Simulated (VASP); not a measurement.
# NiS2 in VASP: further runs

The runs below take NiS2 through single point, with PBE+D3(BJ).

Everything below comes from runs of VASP 6.6.1. Logs are shortened: lines on timing, memory, paths and dates and some standing lists are left out, and cuts for length are marked.

## Step 1: The structure

The cell holds a slab with vacuum, 3 atoms: a = 2.972 Å, b = 2.972 Å, c = 32.000 Å, α = 90.00°, β = 90.00°, γ = 120.00°.

The cell was built by a generator and needn't be a form met in nature.

## Step 2: Single point, PBE+D3(BJ), collinear spin, typed start

Input file INCAR:

```
SYSTEM = NiS2
ALGO = Normal
DIPOL = 0.5 0.5 0.500
EDIFF = 1E-7
ENCUT = 520
GGA = PE
IDIPOL = 3
ISIF = 2
ISMEAR = 0
ISPIN = 2
IVDW = 12
LASPH = .True.
LCHARG = .False.
LDIPOL = .True.
LMAXMIX = 4
LORBIT = 11
LREAL = .False.
LWAVE = .False.
MAGMOM = 2 0 0
NBANDS = 22
NELM = 150
PREC = Accurate
SIGMA = 0.1
```

Input file KPOINTS:

```
k-points
0
Gamma
  9 9 1
  0 0 0
```

Input file POSCAR:

```
NiS2
1.0
    2.9724214400      0.0000000000      0.0000000000
   -1.4862107200      2.5741924778      0.0000000000
    0.0000000000      0.0000000000     32.0000000000
Ni S
1 2
Direct
    0.0000000000      0.0000000000      0.5000000000
    0.3333333333      0.6666666667      0.5436027191
    0.3333333333      0.6666666667      0.4563972809
```

Potentials or basis: VASP PAW PBE potentials, release 64 (Ni, S).

The run is started by

```
$ cat potpaw_PBE.64/Ni/POTCAR potpaw_PBE.64/S/POTCAR > POTCAR
$ mpirun -np 1 vasp_std > vasp.out
```

OUTCAR:

```text
SYSTEM = NiS2
   EDIFF = 1E-7
   ENCUT = 520
   GGA = PE
   ISIF = 2
   ISMEAR = 0
   ISPIN = 2
   IVDW = 12
   LASPH = .True.
   LORBIT = 11
   LREAL = .False.
   NELM = 150
   PREC = Accurate
 IVDW          = 12

 ion  position               nearest neighbor table
   1  0.000  0.000  0.500-   2 2.21   3 2.21   2 2.21   3 2.21   2 2.21   3 2.21
   2  0.333  0.667  0.544-   1 2.21   1 2.21   1 2.21   3 2.79
   3  0.333  0.667  0.456-   1 2.21   1 2.21   1 2.21   2 2.79

  LATTYP: Found a hexagonal cell.
 ALAT       =     2.9724214400
 C/A-ratio  =    10.7656335570

  Lattice vectors:

 A1 = (   2.9724214400,   0.0000000000,   0.0000000000)
 A2 = (  -1.4862107200,   2.5741924778,   0.0000000000)
 A3 = (   0.0000000000,   0.0000000000,  32.0000000000)

Analysis of symmetry for initial positions (statically):
=====================================================================
 Subroutine PRICEL returns:
 Original cell was already a primitive cell.

 Routine SETGRP: Setting up the symmetry group for a
 hexagonal supercell.

 Subroutine GETGRP returns: Found 12 space group operations
 (whereof 12 operations were pure point group operations)
 out of a pool of 24 trial point group operations.

The static configuration has the point symmetry D_3h.

Analysis of symmetry for dynamics (positions and initial velocities):
=====================================================================
 Subroutine PRICEL returns:
 Original cell was already a primitive cell.

 Routine SETGRP: Setting up the symmetry group for a
 hexagonal supercell.

 Subroutine GETGRP returns: Found 12 space group operations
 (whereof 12 operations were pure point group operations)
 out of a pool of 24 trial point group operations.

The dynamic configuration has the point symmetry D_3h.

Analysis of structural, dynamic, and magnetic symmetry:
=====================================================================
 Subroutine PRICEL returns:
 Original cell was already a primitive cell.

 Routine SETGRP: Setting up the symmetry group for a
 hexagonal supercell.

 Subroutine GETGRP returns: Found 12 space group operations
 (whereof 12 operations were pure point group operations)
 out of a pool of 24 trial point group operations.

The overall configuration has the point symmetry D_3h.

 Subroutine INISYM returns: Found 12 space group operations
 (whereof 12 operations are pure point group operations),
 and found     1 'primitive' translations

----------------------------------------------------------------------------------------

                                     Primitive cell

  volume of cell :     244.8507

  direct lattice vectors                    reciprocal lattice vectors
     2.972421440  0.000000000  0.000000000     0.336426049  0.194235670  0.000000000
    -1.486210720  2.574192478  0.000000000     0.000000000  0.388471340  0.000000000
     0.000000000  0.000000000 32.000000000     0.000000000  0.000000000  0.031250000

  length of vectors
     2.972421440  2.972421440 32.000000000     0.388471340  0.388471340  0.031250000

  position of ions in fractional coordinates (direct lattice)
     0.000000000  0.000000000  0.500000000
     0.333333333  0.666666667  0.543602719
     0.333333333  0.666666667  0.456397281

  ion indices of the primitive-cell ions
   primitive index   ion index
                 1           1
                 2           2
                 3           3

----------------------------------------------------------------------------------------

 KPOINTS: k-points

Automatic generation of k-mesh.
 Grid dimensions read from file:
 generate k-points for:    9    9    1

 Generating k-lattice:

  Cartesian coordinates                     Fractional coordinates (reciprocal lattice)
     0.037380672  0.021581741  0.000000000     0.111111111  0.000000000  0.000000000
     0.000000000  0.043163482  0.000000000     0.000000000  0.111111111  0.000000000
     0.000000000  0.000000000  0.031250000     0.000000000  0.000000000  1.000000000

  Length of vectors
     0.043163482  0.043163482  0.031250000

  Shift w.r.t. Gamma in fractional coordinates (k-lattice)
     0.000000000  0.000000000  0.000000000

 Subroutine IBZKPT returns following result:
 ===========================================

 Found     12 irreducible k-points:

 Following reciprocal coordinates:
            Coordinates               Weight
  0.000000  0.000000  0.000000      1.000000
  0.111111  0.000000  0.000000      6.000000
  0.222222  0.000000  0.000000      6.000000
  0.333333 -0.000000  0.000000      6.000000
  0.444444  0.000000  0.000000      6.000000
  0.111111  0.111111  0.000000      6.000000
  0.222222  0.111111  0.000000     12.000000
  0.333333  0.111111  0.000000     12.000000
  0.444444  0.111111  0.000000      6.000000
  0.222222  0.222222  0.000000      6.000000
  0.333333  0.222222  0.000000     12.000000
  0.333333  0.333333  0.000000      2.000000
   k-points           NKPTS =     12   k-points in BZ     NKDIM =     12   number of bands    NBANDS=     22
   number of dos      NEDOS =    301   number of ions     NIONS =      3
   total plane-waves  NPLWV = 138240
   dimension x,y,z NGX =    24 NGY =   24 NGZ =  240
   dimension x,y,z NGXF=    48 NGYF=   48 NGZF=  480
   ions per type =               1   2
   NGX,Y,Z   is equivalent  to a cutoff of  13.42, 13.42, 12.47 a.u.
   NGXF,Y,Z  is equivalent  to a cutoff of  26.85, 26.85, 24.94 a.u.
 SYSTEM =  NiS2
   PREC   = accura    normal or accurate (medium, high low for compatibility)
   ISTART =      0    job   : 0-new  1-cont  2-samecut
   ICHARG =      2    charge: 1-file 2-atom 10-const
   ISPIN  =      2    spin polarized calculation?
   LNONCOLLINEAR =      F non collinear calculations
   LSORBIT =      F    spin-orbit coupling
   LASPH  =      T    aspherical Exc in radial PAW
   ENCUT  =  520.0 eV  38.22 Ry    6.18 a.u.   5.53  5.53 59.50*2*pi/ulx,y,z
   NELM   =    150;   NELMIN=  2; NELMDL= -5     # of ELM steps
   EDIFF  = 0.1E-06   stopping-criterion for ELM
   LREAL  =      F    real-space projection
   EDIFFG = 0.1E-05   stopping-criterion for IOM
   NSW    =      0    number of steps for IOM
   IBRION =     -1    ionic relax: 0-MD 1-quasi-New 2-CG
   NFREE  =      0    steps in history (QN), initial steepest desc. (CG)
   ISIF   =      2    stress and relaxation
   ISYM   =      2    0-nonsym 1-usesym 2-fastsym
   POTIM  = 0.5000    time-step for ionic-motion
   TEBEG  =    0.0;   TEEND  =   0.0 temperature during run
   PSTRESS=    0.0 pullay stress
   NELECT =      22.0000    total number of electrons
   NUPDOWN=      -1.0000    fix difference up-down
   EMIN   =  10.00;   EMAX   =-10.00  energy-range for DOS
   EFERMI =   0.00;   METHOD = LEGACY
   ISMEAR =     0;   SIGMA  =   0.10  broadening in eV -4-tet -1-fermi 0-gaus
   EFERMI_NEDOS =   21; number of points for ismear=-14 and -15
   IALGO  =     38    algorithm
   IMIX   =      4    mixing-type and parameters
     AMIX     =   0.40;   BMIX     =  1.00
     AMIX_MAG =   1.60;   BMIX_MAG =  1.00
  volume/ion in A,a.u.               =      81.62       550.78
  Fermi-wavevector in a.u.,A,eV,Ry     =   0.733244  1.385630  7.315131  0.537647
  Thomas-Fermi vector in A             =   1.825905
   LORBIT       =     11    0 simple, 1 ext, 2 COOP (PROOUT), +10 PAW based schemes
   GGA     = PE    functional components
   LHFCALC =     F    Hartree Fock is set to
   AEXX    =    0.0000 exact exchange contribution
   IVDW    =    12    specifies the selected vdW correction
   LEPSILON=     F    determine dielectric tensor
   LRPA    =     F    only Hartree local field effects (RPA)
 spin polarized calculation
 Gauss-broadening in eV      SIGMA  =   0.10
  energy-cutoff  :      520.00
  volume of cell :      244.85
 maximum number of plane-waves:      6731
 NGX is ok and might be reduce to    24
   NGX = 11   NGY = 11   NGZ =119

 dipolmoment           0.000000      0.000000      0.000000 electrons x Angstroem

 number of electron      21.9999999 magnetization       0.1101441

 dipolmoment           0.000000      0.000000     -0.000000 electrons x Angstroem

 Free energy of the ion-electron system (eV)
  ---------------------------------------------------
  ext. energy  EPLUGINS =         0.00000000
  ---------------------------------------------------
  free energy    TOTEN  =       -13.29602706 eV

  energy without entropy =      -13.27777828  energy(sigma->0) =      -13.28690267

 E-fermi :  -2.8997     XC(G=0):  -2.3625

 val. band max:       -2.9114850093   @ k =   0.2222   0.2222   0.0000
 cond. band min:      -2.8943286438   @ k =   0.2222   0.0000   0.0000
 fundamental gap:      0.0171563655
 Fermi energy:        -2.8996847175

 spin component 1

 k-point     1 :       0.0000    0.0000    0.0000
  band No.  band energies     occupation
      1     -19.0898      1.00000
      2     -17.3680      1.00000
      3      -9.8446      1.00000
      4      -6.5611      1.00000
      5      -6.5611      1.00000
      6      -6.2579      1.00000
[... 273 lines left out ...]
      5      -8.7910      1.00000
      6      -7.5404      1.00000
[... 14 lines left out ...]
     21       9.0728      0.00000
     22       9.8442      0.00000
 Fermi energy:        -2.8996847175

 spin component 2

 k-point     1 :       0.0000    0.0000    0.0000
  band No.  band energies     occupation
      1     -19.0683      1.00000
      2     -17.3436      1.00000
      3      -9.8248      1.00000
      4      -6.5274      1.00000
      5      -6.5274      1.00000
      6      -6.1770      1.00000
[... 274 lines left out ...]
      6      -7.5227      1.00000
[... 14 lines left out ...]
     21       9.0888      0.00000
     22       9.8879      0.00000

------------------------ aborting loop because EDIFF is reached ----------------------------------------

 vacuum level on the upper side and lower side of the slab       (xc-potential included)        -0.001        -0.001

 Edisp (eV)   -0.85475

 E8    (eV) :    -0.3502

  FORCE on cell =-STRESS in cart. coord.  units (eV):
  Direction    XX          YY          ZZ          XY          YZ          ZX
  --------------------------------------------------------------------------------------
  -------------------------------------------------------------------------------------
  Total       3.75107     3.75107     2.24961     0.00000     0.00000    -0.00000
  in kB      24.54509    24.54509    14.72030     0.00000     0.00000    -0.00000
  external pressure =       21.27 kB  Pullay stress =        0.00 kB

 VOLUME and BASIS-vectors are now :
 -----------------------------------------------------------------------------
  energy-cutoff  :      520.00
  volume of cell :      244.85
      direct lattice vectors                 reciprocal lattice vectors
     2.972421440  0.000000000  0.000000000     0.336426049  0.194235670  0.000000000
    -1.486210720  2.574192478  0.000000000     0.000000000  0.388471340  0.000000000
     0.000000000  0.000000000 32.000000000     0.000000000  0.000000000  0.031250000

 POSITION                                       TOTAL-FORCE (eV/Angst)
 -----------------------------------------------------------------------------------
      0.00000      0.00000     16.00000        -0.000000      0.000000     -0.000000
     -0.00000      1.71613     17.39529         0.000000      0.000000      0.811463
     -0.00000      1.71613     14.60471         0.000000     -0.000000     -0.811463
 -----------------------------------------------------------------------------------
    total drift:                                0.000000     -0.000000     -0.000000

  FREE ENERGIE OF THE ION-ELECTRON SYSTEM (eV)
  ---------------------------------------------------
  free  energy   TOTEN  =       -14.1507819410 eV

  energy  without entropy=      -14.1325331588  energy(sigma->0) =      -14.14165755

 vacuum level on the upper side and lower side of the slab         2.345         2.345

 total charge

# of ion       s       p       d       tot
------------------------------------------
    1        0.504   0.721   8.444   9.669
    2        1.387   2.242   0.000   3.629
    3        1.387   2.242   0.000   3.629
--------------------------------------------------
tot          3.278   5.205   8.444  16.927

 magnetization (x)

# of ion       s       p       d       tot
------------------------------------------
    1       -0.000   0.000   0.056   0.055
    2        0.002   0.013   0.000   0.015
    3        0.002   0.013   0.000   0.015
--------------------------------------------------
tot          0.004   0.026   0.056   0.086
```

Wall time 5.4 min (1 thread of Intel Xeon Platinum 8488C (Sapphire Rapids), shared host); peak memory 0.49 GiB.

Results:

```
Free energy                                           : -14.1508 eV
Largest force                                         : 0.811 eV/Å
Band gap on the k mesh                                : none (metal or under the smearing width)
Net moment                                            : 0.11 μB per cell
Site moments                                          : Ni +0.06; S +0.01 μB
Valence electrons inside the program's atomic spheres : Ni 9.67; S 3.63
Dispersion energy per atom                            : -0.285 eV
```

Forces in eV/Å, atoms in the order of the input:
```
Ni   0.000  0.000  0.000
S    0.000  0.000  0.811
S    0.000  0.000 -0.811
```

Caveat: the starting moments collapsed, and a magnetic state may lie lower. With open d or f shells a metallic result of PBE can be an artefact of self-interaction; +U or a hybrid may open a gap.

## Step 3: Single point, PBE+D3(BJ) (the lower layer alone in the bilayer's cell)

Input file INCAR:

```
PREC = Accurate
ENCUT = 520
EDIFF = 1E-6
ISMEAR = 0
SIGMA = 0.1
LREAL = False
LASPH = True
NELM = 100
ALGO = Normal
ISIF = 2
LWAVE = False
LCHARG = False
LDIPOL = True
IDIPOL = 3
DIPOL = 0.5 0.5 0.256
GGA = PE
IVDW = 12
NBANDS = 18
```

Input file KPOINTS:

```
regular mesh
0
Gamma
  12 12 1
```

Input file POSCAR:

```
NiS2
1.0
    3.4866833715      0.0000000000      0.0000000000
   -1.7433416857      3.0195563747      0.0000000000
    0.0000000000      0.0000000000     21.7936198272
Ni S
1 2
Direct
    0.0000000000      0.0000000000      0.2557356236
    0.3333333333      0.6666666667      0.3049887979
    0.3333333333      0.6666666667      0.2064824493
```

Potentials or basis: VASP PAW PBE potentials, release 64 (Ni, S).

The run is started by

```
$ cat potpaw_PBE.64/Ni/POTCAR potpaw_PBE.64/S/POTCAR > POTCAR
$ mpirun -np 1 vasp_std > vasp.out
```

It took 2.1 min on 1 thread of Intel Xeon Platinum 8488C (Sapphire Rapids), shared host; peak memory 0.35 GiB.

Results (log left out):

| Quantity | Value |
| --- | --- |
| Free energy | -14.5749 eV |
| Largest force | 0.141 eV/Å |
| Band gap on the k mesh | none (metal or under the smearing width) |
| Dispersion energy per atom | -0.221 eV |

Forces on the atoms (eV/Å):
```
Ni   0.000  0.000  0.000
S    0.000  0.000 -0.141
S    0.000  0.000  0.141
```

Levels at points of the mesh, in eV from the Fermi level:
| k point | band 8 | band 9 | band 10 | band 11 | band 12 | band 13 | band 14 | band 15 |
| --- | --- | --- | --- | --- | --- | --- | --- | --- |
| (0.00, 0.00, 0.00) | -1.84 | 0.05 | 0.05 | 0.06 | 0.20 | 0.20 | 2.41 | 3.39 |
| (0.50, 0.00, 0.00) | -2.53 | -2.05 | -1.90 | -1.63 | 0.65 | 1.84 | 3.75 | 4.80 |

Caveat: the run has no spin polarisation.
